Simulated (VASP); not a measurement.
These are r2SCAN meta-GGA, VASP's PBE PAW potentials (set 64) (plane waves; VASP) values and carry that method's errors.

A VASP calculation is set up with these files.

INCAR:
```
SYSTEM=Te2Mo
PREC=Accurate; ENCUT=400; LREAL=.FALSE.
LASPH=.TRUE.
EDIFF=1E-6; NELM=100; ALGO=Normal
LMAXMIX=4; LMIXTAU=.TRUE.
ISMEAR=0; SIGMA=0.05
METAGGA=R2SCAN
IBRION=2; NSW=60; ISIF=3
EDIFFG=-0.02
LWAVE=.FALSE.; LCHARG=.FALSE.
```

File KPOINTS:
```
kpoints
0
G
7 7 2
0 0 0
```

**POSCAR**
```
Te2Mo
1
    3.5605354713     0.0000000000     0.0000000000
   -1.7802677356     3.0835145453    -0.0000000000
   -0.0000000000    -0.0000000000    17.4796380398
Te Mo
2 1
Direct
  0.3333330000   0.6666670000   0.8977155149
  0.3333330000   0.6666670000   0.1022844851
  1.0000000000   0.0000000000   1.0000000000
```

POTCAR, in this order: Te Mo_sv (PBE.64 set). Program: vasp_std.

Output of the run:

OUTCAR:
```
 ion  position               nearest neighbor table
   1  0.333  0.667  0.898-   3 2.72   3 2.72   3 2.72   2 3.58
   2  0.333  0.667  0.102-   3 2.72   3 2.72   3 2.72   1 3.58
   3  0.000  0.000  0.000-   1 2.72   2 2.72   1 2.72   2 2.72   1 2.72   2 2.72
  LATTYP: Found a hexagonal cell.
 ALAT       =     3.5605354713
 C/A-ratio  =     4.9092722656
 Subroutine PRICEL returns:
 Original cell was already a primitive cell.
 Subroutine GETGRP returns: Found 12 space group operations
The static configuration has the point symmetry D_3h.
The dynamic configuration has the point symmetry D_3h.
 Subroutine INISYM returns: Found 12 space group operations
 Subroutine IBZKPT returns following result:
 Found     16 irreducible k-points:

 Following reciprocal coordinates:
            Coordinates               Weight
  0.000000  0.000000  0.000000      1.000000
  0.142857 -0.000000  0.000000      6.000000
  0.285714  0.000000  0.000000      6.000000
  0.428571  0.000000  0.000000      6.000000
  0.142857  0.142857  0.000000      6.000000
  0.285714  0.142857  0.000000     12.000000
  0.428571  0.142857  0.000000      6.000000
...
```

OSZICAR:
```
...
DAV:   2    -0.790415367677E+02   -0.11991E+03   -0.11818E+03   739   0.222E+02
DAV:   3    -0.856037507663E+02   -0.65622E+01   -0.65305E+01   753   0.440E+01
DAV:   4    -0.857331419510E+02   -0.12939E+00   -0.12917E+00   839   0.642E+00
DAV:   5    -0.857343212447E+02   -0.11793E-02   -0.11787E-02   766   0.628E-01    0.168E+01
DAV:   6    -0.822228984624E+02    0.35114E+01   -0.47667E+00   570   0.205E+01    0.581E+00
DAV:   7    -0.805487172869E+02    0.16742E+01   -0.21649E+00   633   0.813E+00    0.337E+00
DAV:   8    -0.802987330917E+02    0.24998E+00   -0.13056E+00   570   0.683E+00    0.273E+00
DAV:   9    -0.799670650788E+02    0.33167E+00   -0.99223E-02   603   0.244E+00    0.111E+00
DAV:  10    -0.791242292363E+02    0.84284E+00   -0.22290E-01   660   0.414E+00    0.400E-01
DAV:  11    -0.783152703420E+02    0.80896E+00   -0.11951E-01   546   0.321E+00    0.476E-01
DAV:  12    -0.786287306169E+02   -0.31346E+00   -0.45917E-02   546   0.209E+00    0.154E-01
DAV:  13    -0.783807165612E+02    0.24801E+00   -0.84313E-03   556   0.732E-01    0.223E-01
DAV:  14    -0.777735571840E+02    0.60716E+00   -0.13251E-01   630   0.298E+00    0.141E-01
DAV:  15    -0.777740954769E+02   -0.53829E-03   -0.21913E-02   648   0.117E+00    0.190E-01
DAV:  16    -0.777751011713E+02   -0.10057E-02   -0.18939E-03   564   0.369E-01    0.160E-01
DAV:  17    -0.777792159628E+02   -0.41148E-02   -0.10162E-02   560   0.856E-01    0.919E-02
DAV:  18    -0.777797963055E+02   -0.58034E-03   -0.13017E-04   707   0.819E-02    0.113E-01
DAV:  19    -0.777706364877E+02    0.91598E-02   -0.57229E-03   546   0.632E-01    0.166E-01
DAV:  20    -0.777704972540E+02    0.13923E-03   -0.65668E-05   719   0.517E-02    0.156E-01
DAV:  21    -0.777753559002E+02   -0.48586E-02   -0.36443E-03   544   0.504E-01    0.203E-01
DAV:  22    -0.777748282714E+02    0.52763E-03   -0.94095E-04   560   0.291E-01    0.230E-01
DAV:  23    -0.777828990452E+02   -0.80708E-02   -0.13227E-02   544   0.964E-01    0.275E-01
DAV:  24    -0.777708476101E+02    0.12051E-01   -0.73746E-04   544   0.220E-01    0.347E-01
DAV:  25    -0.777683066050E+02    0.25410E-02   -0.44866E-02   544   0.150E+00    0.357E-01
DAV:  26    -0.777637214826E+02    0.45851E-02   -0.13727E-02   614   0.839E-01    0.326E-01
DAV:  27    -0.777639203693E+02   -0.19889E-03   -0.27795E-04   711   0.931E-02    0.269E-01
DAV:  28    -0.777629747072E+02    0.94566E-03   -0.71679E-05   560   0.685E-02    0.268E-01
DAV:  29    -0.777628463056E+02    0.12840E-03   -0.41557E-06   663   0.182E-02    0.280E-01
DAV:  30    -0.777619387259E+02    0.90758E-03   -0.11219E-04   579   0.796E-02    0.208E-01
DAV:  31    -0.777564280327E+02    0.55107E-02   -0.95498E-04   664   0.252E-01    0.154E-01
DAV:  32    -0.777669158289E+02   -0.10488E-01   -0.72642E-03   544   0.609E-01    0.280E-01
DAV:  33    -0.777669878400E+02   -0.72011E-04   -0.54279E-04   544   0.181E-01    0.246E-01
DAV:  34    -0.777671588232E+02   -0.17098E-03   -0.15060E-03   544   0.314E-01    0.236E-01
DAV:  35    -0.777671408738E+02    0.17949E-04   -0.20013E-05   690   0.269E-02    0.244E-01
DAV:  36    -0.777649344088E+02    0.22065E-02   -0.32285E-03   544   0.408E-01    0.257E-01
DAV:  37    -0.777667100352E+02   -0.17756E-02   -0.53031E-04   544   0.172E-01    0.279E-01
DAV:  38    -0.777741672552E+02   -0.74572E-02   -0.63702E-03   560   0.593E-01    0.326E-01
DAV:  39    -0.777682678054E+02    0.58994E-02   -0.50003E-03   544   0.546E-01    0.331E-01
DAV:  40    -0.777662336413E+02    0.20342E-02   -0.15211E-03   544   0.290E-01    0.300E-01
DAV:  41    -0.777672796621E+02   -0.10460E-02   -0.33961E-04   560   0.137E-01    0.249E-01
DAV:  42    -0.777665071731E+02    0.77249E-03   -0.24937E-04   544   0.127E-01    0.204E-01
DAV:  43    -0.777655853502E+02    0.92182E-03   -0.15949E-04   634   0.981E-02    0.162E-01
DAV:  44    -0.777647319932E+02    0.85336E-03   -0.13932E-04   576   0.802E-02    0.107E-01
DAV:  45    -0.777666144940E+02   -0.18825E-02   -0.35613E-04   610   0.138E-01    0.762E-02
DAV:  46    -0.777671988470E+02   -0.58435E-03   -0.11104E-04   610   0.831E-02    0.844E-02
DAV:  47    -0.777674540311E+02   -0.25518E-03   -0.13638E-04   544   0.104E-01    0.747E-02
DAV:  48    -0.777675860407E+02   -0.13201E-03   -0.41158E-04   628   0.176E-01    0.480E-02
DAV:  49    -0.777677160123E+02   -0.12997E-03   -0.23930E-04   544   0.141E-01    0.487E-02
DAV:  50    -0.777674970212E+02    0.21899E-03   -0.53952E-04   544   0.183E-01    0.332E-02
DAV:  51    -0.777678964283E+02   -0.39941E-03   -0.16547E-04   544   0.137E-01    0.455E-02
DAV:  52    -0.777673755862E+02    0.52084E-03   -0.20473E-04   544   0.136E-01    0.490E-02
DAV:  53    -0.777674020663E+02   -0.26480E-04   -0.19532E-04   544   0.147E-01    0.510E-02
DAV:  54    -0.777674827601E+02   -0.80694E-04   -0.12788E-05   548   0.387E-02    0.456E-02
DAV:  55    -0.777673095276E+02    0.17323E-03   -0.20052E-05   544   0.466E-02    0.355E-02
DAV:  56    -0.777677501531E+02   -0.44063E-03   -0.73643E-04   544   0.207E-01    0.285E-02
DAV:  57    -0.777677517116E+02   -0.15586E-05   -0.57962E-06   668   0.194E-02    0.207E-02
DAV:  58    -0.777677484814E+02    0.32303E-05   -0.28059E-05   546   0.378E-02    0.176E-02
DAV:  59    -0.777677580295E+02   -0.95482E-05   -0.58182E-06   544   0.249E-02    0.847E-03
DAV:  60    -0.777677598181E+02   -0.17886E-05   -0.41016E-06   528   0.194E-02    0.434E-03
DAV:  61    -0.777677582765E+02    0.15416E-05   -0.41591E-06   528   0.192E-02    0.132E-03
DAV:  62    -0.777677608930E+02   -0.26165E-05   -0.11221E-06   412   0.101E-02    0.961E-04
DAV:  63    -0.777677613023E+02   -0.40927E-06   -0.10467E-06   412   0.903E-03
   1 F= -.77767761E+02 E0= -.77767761E+02  d E =-.777678E+02
       N       E                     dE             d eps       ncg     rms          rms(c)
DAV:   1    -0.777681495080E+02   -0.38861E-03   -0.13683E-02   544   0.103E+00    0.159E-01
DAV:   2    -0.777679362480E+02    0.21326E-03   -0.42632E-03   678   0.387E-01    0.103E-01
DAV:   3    -0.777677184282E+02    0.21782E-03   -0.12183E-03   642   0.195E-01    0.390E-02
DAV:   4    -0.777677148788E+02    0.35494E-05   -0.26048E-04   586   0.119E-01    0.158E-02
DAV:   5    -0.777675791191E+02    0.13576E-03   -0.52495E-05   682   0.541E-02    0.685E-03
DAV:   6    -0.777676927640E+02   -0.11364E-03   -0.24035E-05   547   0.379E-02    0.350E-03
DAV:   7    -0.777677208695E+02   -0.28105E-04   -0.73203E-06   650   0.195E-02    0.259E-03
DAV:   8    -0.777677618042E+02   -0.40935E-04   -0.10891E-05   544   0.260E-02    0.148E-03
DAV:   9    -0.777677967958E+02   -0.34992E-04   -0.13168E-05   666   0.251E-02    0.104E-03
DAV:  10    -0.777678051082E+02   -0.83123E-05   -0.51792E-06   658   0.164E-02    0.506E-04
DAV:  11    -0.777678062656E+02   -0.11574E-05   -0.13806E-06   541   0.942E-03    0.561E-04
DAV:  12    -0.777678069677E+02   -0.70215E-06   -0.16714E-06   412   0.121E-02
   2 F= -.77767807E+02 E0= -.77767807E+02  d E =-.456654E-04
       N       E                     dE             d eps       ncg     rms          rms(c)
DAV:   1    -0.777678942454E+02   -0.87980E-04   -0.22530E-03   544   0.419E-01    0.648E-02
DAV:   2    -0.777678537151E+02    0.40530E-04   -0.69306E-04   694   0.157E-01    0.419E-02
DAV:   3    -0.777678202741E+02    0.33441E-04   -0.19461E-04   660   0.757E-02    0.159E-02
DAV:   4    -0.777678078495E+02    0.12425E-04   -0.51060E-05   560   0.518E-02    0.630E-03
DAV:   5    -0.777677262700E+02    0.81579E-04   -0.57940E-05   618   0.604E-02    0.262E-03
DAV:   6    -0.777677355697E+02   -0.92997E-05   -0.13468E-05   544   0.352E-02    0.149E-03
DAV:   7    -0.777678068764E+02   -0.71307E-04   -0.31392E-05   544   0.504E-02    0.726E-04
DAV:   8    -0.777678284291E+02   -0.21553E-04   -0.54634E-06   681   0.185E-02    0.552E-04
DAV:   9    -0.777678339387E+02   -0.55095E-05   -0.10179E-06   502   0.834E-03    0.381E-04
DAV:  10    -0.777678424167E+02   -0.84780E-05   -0.79371E-06   562   0.223E-02    0.253E-04
DAV:  11    -0.777678425089E+02   -0.92182E-07   -0.24045E-07   525   0.457E-03
   3 F= -.77767843E+02 E0= -.77767843E+02  d E =-.812066E-04
```

### OUTCAR
```
------------------------ aborting loop because EDIFF is reached ----------------------------------------
  FORCE on cell =-STRESS in cart. coord.  units (eV):
  Direction    XX          YY          ZZ          XY          YZ          ZX
  --------------------------------------------------------------------------------------
  Total       -0.0439159     -0.0439159     -0.0555392     -0.0000000     -0.0000000      0.0000000
  in kB       -0.3664668     -0.3664669     -0.4634602     -0.0000000     -0.0000000      0.0000000
  external PRESSURE =      -0.3987980 kB  Pullay stress =       0.0000000 kB
  volume of cell :      192.00
      direct lattice vectors                 reciprocal lattice vectors
     3.560312316 -0.000000000 -0.000000000     0.280874236  0.162162796  0.000000000
    -1.780156158  3.083321287  0.000000000     0.000000000  0.324325591  0.000000000
    -0.000000000 -0.000000000 17.490046469     0.000000000  0.000000000  0.057175377
 POSITION                                       TOTAL-FORCE (eV/Angst)
 -----------------------------------------------------------------------------------
     -0.00000      2.05555     15.69975        -0.000000     -0.000000     -0.013631
     -0.00000      2.05555      1.79030        -0.000000      0.000000      0.013631
      0.00000      0.00000     17.49005         0.000000     -0.000000      0.000000
 -----------------------------------------------------------------------------------
    total drift:                                0.000899     -0.000512      0.000000
  FREE ENERGIE OF THE ION-ELECTRON SYSTEM (eV)
  ---------------------------------------------------
  free  energy   TOTEN  =       -77.7678425089 eV

  energy  without entropy=      -77.7678425089  energy(sigma->0) =      -77.76784251

 reached required accuracy - stopping structural energy minimisation
```
(Selected blocks of OUTCAR.)

### CONTCAR
```
Te2Mo
   1.00000000000000
     3.5603123156193348   -0.0000000000000036   -0.0000000000000000
    -1.7801561577596738    3.0833212867408348    0.0000000000000000
    -0.0000000000000000   -0.0000000000000000   17.4900464685550929
  Te              Mo
     2     1
Direct
     0.3333330000000032    0.6666669999999968    0.8976389341353559
     0.3333330000000032    0.6666669999999968    0.1023610658646441
     0.0000000000000000    0.0000000000000000    1.0000000000000000
```

### OUTCAR
```
 val. band max:       -0.1647110477   @ k =   0.2857   0.2857   0.5000

 cond. band min:       1.3066406422   @ k =   0.2857   0.2857   0.0000


 Fermi energy:         0.1840190405

 k-point     1 :       0.0000    0.0000    0.0000
  band No.  band energies     occupation
      1     -62.6425      2.00000
      2     -36.0636      2.00000
      3     -35.9746      2.00000
      4     -35.9746      2.00000
      5     -13.1129      2.00000
      6     -12.0542      2.00000
      7      -5.1847      2.00000
      8      -1.8365      2.00000
      9      -1.8365      2.00000
     10      -1.7644      2.00000
     11      -1.0197      2.00000
     12      -1.0197      2.00000
     13      -0.4141      2.00000
     14       3.1637      0.00000
     15       3.1637      0.00000
     16       3.4763      0.00000
     17       3.4763      0.00000

 k-point     2 :       0.1429   -0.0000    0.0000
  band No.  band energies     occupation
      1     -62.6407      2.00000
      2     -36.0582      2.00000
      3     -35.9984      2.00000
      4     -35.9802      2.00000
      5     -12.8276      2.00000
      6     -11.8604      2.00000
      7      -4.8862      2.00000
      8      -2.4311      2.00000
      9      -2.3092      2.00000
     10      -1.6087      2.00000
     11      -1.3735      2.00000
     12      -0.8595      2.00000
     13      -0.4883      2.00000
     14       2.3536      0.00000
     15       2.4404      0.00000
     16       2.9257      0.00000
     17       3.3972      0.00000

 k-point     3 :       0.2857    0.0000    0.0000
  band No.  band energies     occupation
      1     -62.6367      2.00000
      2     -36.0515      2.00000
      3     -36.0461      2.00000
      4     -35.9925      2.00000
      5     -12.0655      2.00000
      6     -11.3490      2.00000
      7      -4.3991      2.00000
      8      -3.6235      2.00000
      9      -3.3959      2.00000
     10      -2.0144      2.00000
     11      -1.3491      2.00000
...
```

The cell holds a wide vacuum, so values per volume refer to the whole cell. Unless said otherwise, spin-orbit coupling is left out, though it shifts the bands of the heavy elements here.

The cell is a single trigonal-prismatic (1H) sheet of MoTe2 with vacuum. The band edges printed are only the extremes on the 7 7 2 mesh, which misses the K point, where this sheet has its band edges, so the gap between them is too wide. Their different third k-coordinates mean nothing, since the bands are flat across the vacuum: the gap is direct. The length c, which was relaxed too, only sets the vacuum and is no property of the sheet.
